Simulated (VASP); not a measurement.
Method: PBEsol GGA, VASP's PBE PAW potentials (set 64) (plane waves; VASP).

VASP input:

### INCAR
```
SYSTEM = MnZn3
PREC = Accurate
ENCUT = 300
EDIFF = 1E-6
NELM = 100
ALGO = Normal
LREAL = .FALSE.
LASPH = .TRUE.
ISMEAR = -1
SIGMA = 0.1
GGA = PS
LMAXMIX = 4
LWAVE = .FALSE.
LCHARG = .FALSE.
ISIF = 2
ISPIN = 2
LORBIT = 11
```

### KPOINTS
```
Automatic mesh
0
Gamma
4 4 4
0 0 0
```

POSCAR:
```
MnZn3
1
    3.7262270000     0.0000000000     0.0000000000
    0.0000000000     3.7262270000     0.0000000000
    0.0000000000     0.0000000000     3.7262270000
Mn Zn
1 3
Direct
  0.0000000000   0.0000000000   0.0000000000
  0.0000000000   0.5000000000   0.5000000000
  0.5000000000   0.0000000000   0.5000000000
  0.5000000000   0.5000000000   0.0000000000
```

POTCAR, in this order: Mn_pv Zn (PBE.64 set). Program: vasp_std. The INCAR's line for the spin-polarised start is left out here.

What VASP printed:

### OUTCAR
```
 ion  position               nearest neighbor table
   1  0.000  0.000  0.000-   2 2.63   3 2.63   4 2.63   2 2.63   3 2.63   2 2.63   4 2.63   2 2.63
                             3 2.63   4 2.63   3 2.63   4 2.63
   2  0.000  0.500  0.500-   1 2.63   3 2.63   4 2.63   1 2.63   4 2.63   1 2.63   3 2.63   1 2.63
                             3 2.63   4 2.63   4 2.63   3 2.63
   3  0.500  0.000  0.500-   1 2.63   2 2.63   4 2.63   1 2.63   4 2.63   2 2.63   4 2.63   4 2.63
                             1 2.63   2 2.63   1 2.63   2 2.63
   4  0.500  0.500  0.000-   1 2.63   2 2.63   3 2.63   2 2.63   3 2.63   1 2.63   3 2.63   3 2.63
                             1 2.63   2 2.63   2 2.63   1 2.63
  LATTYP: Found a simple cubic cell.
 ALAT       =     3.7262270000
 Subroutine PRICEL returns:
 Original cell was already a primitive cell.
 Subroutine GETGRP returns: Found 48 space group operations
The static configuration has the point symmetry O_h .
The dynamic configuration has the point symmetry O_h .
The overall configuration has the point symmetry O_h .
 Subroutine INISYM returns: Found 48 space group operations
 Subroutine IBZKPT returns following result:
 Found     10 irreducible k-points:

 Following reciprocal coordinates:
            Coordinates               Weight
  0.000000  0.000000  0.000000      1.000000
  0.250000  0.000000  0.000000      6.000000
...
```

OSZICAR:
```
       N       E                     dE             d eps       ncg     rms          rms(c)
DAV:   1     0.262463899728E+03    0.26246E+03   -0.18345E+04  1448   0.168E+03
DAV:   2    -0.934519265502E+00   -0.26340E+03   -0.25419E+03  1268   0.362E+02
DAV:   3    -0.156758612733E+02   -0.14741E+02   -0.14628E+02  1338   0.103E+02
DAV:   4    -0.158320753525E+02   -0.15621E+00   -0.15618E+00  1318   0.110E+01
DAV:   5    -0.158339093213E+02   -0.18340E-02   -0.18339E-02  1338   0.944E-01    0.147E+01
DAV:   6    -0.164708667385E+02   -0.63696E+00   -0.13293E+01  1254   0.401E+01    0.153E+01
DAV:   7    -0.146637096263E+02    0.18072E+01   -0.59626E+00  1329   0.333E+01    0.677E+00
DAV:   8    -0.145376974292E+02    0.12601E+00   -0.73119E-01  1254   0.941E+00    0.204E+00
DAV:   9    -0.145214897256E+02    0.16208E-01   -0.52307E-02  1290   0.211E+00    0.982E-01
DAV:  10    -0.145273852764E+02   -0.58956E-02   -0.96458E-03  1275   0.931E-01    0.405E-01
DAV:  11    -0.145281802065E+02   -0.79493E-03   -0.73180E-04  1310   0.244E-01    0.236E-01
DAV:  12    -0.145282760281E+02   -0.95822E-04   -0.97156E-04  1303   0.224E-01    0.753E-02
DAV:  13    -0.145283091746E+02   -0.33146E-04   -0.10913E-04  1282   0.850E-02    0.326E-02
DAV:  14    -0.145283120010E+02   -0.28265E-05   -0.76018E-06  1184   0.244E-02    0.161E-02
DAV:  15    -0.145283117937E+02    0.20733E-06   -0.77248E-07   754   0.749E-03
   1 F= -.14528312E+02 E0= -.14490368E+02  d E =-.758872E-01  mag=     2.2284
```

### OUTCAR
```
------------------------ aborting loop because EDIFF is reached ----------------------------------------
  FORCE on cell =-STRESS in cart. coord.  units (eV):
  Direction    XX          YY          ZZ          XY          YZ          ZX
  --------------------------------------------------------------------------------------
  Total        0.0763646      0.0763646      0.0763646     -0.0000000     -0.0000000      0.0000000
  in kB        2.3648027      2.3648027      2.3648027     -0.0000000     -0.0000000      0.0000000
  external PRESSURE =       2.3648027 kB  Pullay stress =       0.0000000 kB
  volume of cell :       51.74
      direct lattice vectors                 reciprocal lattice vectors
     3.726227000  0.000000000  0.000000000     0.268367977  0.000000000  0.000000000
     0.000000000  3.726227000  0.000000000     0.000000000  0.268367977  0.000000000
     0.000000000  0.000000000  3.726227000     0.000000000  0.000000000  0.268367977
 POSITION                                       TOTAL-FORCE (eV/Angst)
 -----------------------------------------------------------------------------------
      0.00000      0.00000      0.00000         0.000000      0.000000      0.000000
      0.00000      1.86311      1.86311         0.000000      0.000000      0.000000
      1.86311      0.00000      1.86311         0.000000      0.000000      0.000000
      1.86311      1.86311      0.00000         0.000000      0.000000      0.000000
 -----------------------------------------------------------------------------------
    total drift:                                0.000000     -0.000000     -0.000000
  FREE ENERGIE OF THE ION-ELECTRON SYSTEM (eV)
  ---------------------------------------------------
  free  energy   TOTEN  =       -14.5283117937 eV

  energy  without entropy=      -14.4524245947  energy(sigma->0) =      -14.49036819

 total charge

# of ion       s       p       d       tot
------------------------------------------
    1        0.277   6.242   5.152  11.670
    2        0.624   0.579   9.719  10.922
    3        0.624   0.579   9.719  10.922
    4        0.624   0.579   9.719  10.922
--------------------------------------------------
tot          2.148   7.978  34.309  44.435

 magnetization (x)

# of ion       s       p       d       tot
------------------------------------------
    1        0.025   0.003   2.457   2.485
    2       -0.028  -0.046   0.003  -0.071
    3       -0.028  -0.046   0.003  -0.071
    4       -0.028  -0.046   0.003  -0.071
--------------------------------------------------
tot         -0.058  -0.134   2.465   2.273
```
(Selected blocks of OUTCAR.)

**OUTCAR**
```
 val. band max:        4.7309183764   @ k =   0.5000   0.5000   0.0000

 cond. band min:       4.8004515640   @ k =   0.2500   0.2500   0.2500


 Fermi energy:         4.7569522185

 spin component 1

 k-point     1 :       0.0000    0.0000    0.0000
  band No.  band energies     occupation
      1     -43.8506      1.00000
      2     -43.8506      1.00000
      3     -43.8506      1.00000
      4      -5.7545      1.00000
      5      -3.6068      1.00000
      6      -3.2942      1.00000
      7      -3.2942      1.00000
      8      -3.2942      1.00000
      9      -3.2110      1.00000
     10      -3.2110      1.00000
     11      -2.3672      1.00000
     12      -2.3672      1.00000
     13      -2.3672      1.00000
     14      -2.0585      1.00000
     15      -2.0585      1.00000
     16      -1.7553      1.00000
     17      -1.7030      1.00000
     18      -1.7030      1.00000
     19      -1.7030      1.00000
     20       2.6210      1.00000
     21       2.6210      1.00000
     22       3.7706      0.99995
     23       3.7706      0.99995
     24       3.7706      0.99995
     25       4.5811      0.85303
     26       4.5811      0.85303
     27       4.5811      0.85303
     28       9.3520      0.00000
     29       9.3520      0.00000
     30       9.8721      0.00000
     31      14.6166      0.00000

 k-point     2 :       0.2500    0.0000    0.0000
  band No.  band energies     occupation
      1     -43.8529      1.00000
      2     -43.8505      1.00000
      3     -43.8505      1.00000
      4      -5.0685      1.00000
      5      -3.4298      1.00000
      6      -3.2118      1.00000
      7      -3.1409      1.00000
      8      -3.1409      1.00000
      9      -3.1307      1.00000
     10      -2.9912      1.00000
     11      -2.4435      1.00000
     12      -2.3605      1.00000
     13      -2.3605      1.00000
     14      -2.1785      1.00000
     15      -2.0542      1.00000
...
```

At this cut-off the stress carries a Pulay error, which pulls relaxed volumes low.  The run has a spin-polarised start. Other spin orders were not tried in this run.

The structure comes from a computed database's MnZn3 entry (Pm-3m); how it stands against other phases isn't given here. The cell was not relaxed at this level. The k-mesh is coarse (spacing up to 0.42 per Å, 2π included), so the numbers may not be converged in it. The run gives a metal, with partly filled bands: the "val. band max" and "cond. band min" are only the levels on this mesh next to the Fermi energy, and the space between them is no band gap. The run is one of a series of settings (KPOINTS 4×4×4 Γ-centred mesh against the base run), some of them coarse on purpose.
